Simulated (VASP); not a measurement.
VASP runs on HfC (rock salt) share one base input (PBE GGA, plane waves, VASP's PBE PAW potentials (set 64)) and change the settings named in each case.

File POSCAR:
```
HfC
1
    0.0000000000     2.2982790000     2.3039220000
    2.3711040000     0.0000000000     2.3039220000
    2.3711040000     2.2982790000     0.0000000000
Hf C
1 1
Direct
  0.0000000000   0.0000000000   0.0000000000
  0.4828580000   0.5171420000   0.5171420000
```

### KPOINTS
```
Automatic mesh
0
gamma
  12 12 12
```

**INCAR**
```
! general
SYSTEM   =  HfC
PREC     =  Accurate
ENCUT    =  520
LREAL    =  .FALSE.
LASPH    =  .TRUE.

! electronic loop
EDIFF    =  1E-6
NELM     =  100
ALGO     =  Normal
LMAXMIX  =  6

! smearing
ISMEAR   =  1
SIGMA    =  0.1

! functional
GGA      =  PE

! ions
ISIF     =  2

! output
LWAVE    =  .FALSE.
LCHARG   =  .FALSE.
```

POTCAR, in this order: Hf_pv C (PBE.64 set). Program: vasp_std.

| change | E(σ→0) (eV/atom) | pressure (GPa) | electronic steps |
|---|---|---|---|
| base run | -10.5045 | 0.71 | 13 |
| EDIFF = 1E-2 | -10.5077 | 5.67 | 8 |
| EDIFF = 1E-3 | -10.5045 | 0.76 | 10 |
| EDIFF = 1E-4 | -10.5045 | 0.61 | 11 |
| EDIFF = 1E-5 | -10.5045 | 0.68 | 12 |
| EDIFF = 1E-8 | -10.5045 | 0.71 | 16 |

At EDIFF = 1E-2 the electronic loop stops too early: the energy is still a few meV/atom off, and the pressure is off by several GPa.

Unless said otherwise, spin-orbit coupling is left out, though it shifts the bands of the heavy elements here.

Left out are runs that ran out of time, are held back, or changed the cell or the kind of run, fixed moments of cells without a moment, rows past the twelfth, gaps on odd meshes, pressures of charged cells and columns that move by less than the noise.

The compound is HfC in the rock salt structure. The cell was not relaxed at this level, it is distorted from the ideal structure.
